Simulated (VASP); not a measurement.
These are PBE GGA, VASP's PBE PAW potentials (set 64) (plane waves; VASP 6.6.1) values and carry that method's errors.

A VASP calculation is set up with these files.

### INCAR
```
ALGO  =  Damped
EDIFF  =  1E-6
ENCUT  =  400
GGA  =  PE
ISIF  =  2
ISMEAR  =  1
LASPH  =  .True.
LCHARG  =  .False.
LMAXMIX  =  4
LREAL  =  .False.
LWAVE  =  .False.
NELM  =  100
PREC  =  Accurate
SIGMA  =  0.1
SYSTEM  =  In
```

File POSCAR:
```
In
3.3337480
 -0.4816845784   0.4869585224   0.7285955627
  0.4816845784  -0.4869585224   0.7285955627
  0.4816845784   0.4869585224  -0.7285955627
In
1
Cartesian
  0.0000000000   0.0000000000   0.0000000000
```

**KPOINTS**
```
Automatic mesh
0
Gamma
14 14 14
0 0 0
```

POTCAR, in this order: In_d (PBE.64 set). Program: vasp_std.

Task: What does the run give for the energy per atom (σ→0), pressure?

Result: 
```
Property                        Value
---------------------  --------------
energy per atom (σ→0)  -2.539 eV/atom
pressure                     3.53 GPa
```

### OSZICAR
```
...
DMP:  15    -0.253887893779E+01   -0.19649E-04   -0.19068E-04  4280   0.333E-04   0.376E-04
DMP:  16    -0.253888766139E+01   -0.87236E-05   -0.66202E-05  4280   0.151E-04   0.373E-05
DMP:  17    -0.253889342913E+01   -0.57677E-05   -0.51470E-05  4280   0.843E-05   0.116E-04
DMP:  18    -0.253889762552E+01   -0.41964E-05   -0.24799E-05  4280   0.418E-05   0.530E-05
DMP:  19    -0.253889974836E+01   -0.21228E-05   -0.18206E-05  4280   0.277E-05   0.466E-05
DMP:  20    -0.253890097414E+01   -0.12258E-05   -0.11079E-05  4280   0.169E-05   0.282E-05
DMP:  21    -0.253890196915E+01   -0.99501E-06   -0.74293E-06  4280   0.106E-05   0.209E-05
   1 F= -.25389020E+01 E0= -.25388593E+01  d E =-.127964E-03
```

The crystal is In in a slightly distorted bct structure: the two short axes differ by about 1%, which makes the cell body-centred orthorhombic (Immm). The cell was not relaxed at this level. The run is one of a series of settings (ALGO = Damped against the base run), some of them coarse on purpose.
